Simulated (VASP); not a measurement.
Given:

```
Pt
1.0
    6.87057     0.00000     0.00000
    0.00000     2.80490     0.00000
    0.00000     0.00000    24.89524
Pt
12
Direct
  0.68069   0.25000   0.32768
  0.00409   0.75000   0.35300
  0.32750   0.25000   0.37964
  0.65499   0.75000   0.42070
  0.00277   0.25000   0.45118
  0.33075   0.75000   0.48330
  0.66925   0.25000   0.51670
  0.99723   0.75000   0.54882
  0.34501   0.25000   0.57930
  0.67250   0.75000   0.62036
  0.99591   0.25000   0.64700
  0.31931   0.75000   0.67232
```

These are PBE GGA, VASP's PBE PAW potentials (set 64) (plane waves; VASP) values and carry that method's errors. Settings: PREC = Normal, EDIFF = 1E-5, 400 eV cut-off, 4×10×1 Γ-centred mesh, first-order Methfessel-Paxton smearing of 0.10 eV, potentials Pt.

**Question.** The ions are relaxed. What does this cell relax into?

**Answer.** 
```
Pt
1.0
    6.87057     0.00000     0.00000
    0.00000     2.80490     0.00000
    0.00000     0.00000    24.89524
Pt
12
Direct
  0.70363   0.25000   0.32972
  0.02816   0.75000   0.35336
  0.34874   0.25000   0.37971
  0.67017   0.75000   0.42230
  0.00750   0.25000   0.45133
  0.33439   0.75000   0.48203
  0.66561   0.25000   0.51797
  0.99250   0.75000   0.54867
  0.32983   0.25000   0.57770
  0.65126   0.75000   0.62029
  0.97184   0.25000   0.64664
  0.29637   0.75000   0.67028
```

**Question.** How much energy does the relaxation gain?

**Answer.** The energy (σ→0) changes by -3.6 meV/atom, in 21 ionic steps.

The cell is a thin slab with vacuum, built from Pt (fcc): (211) face.
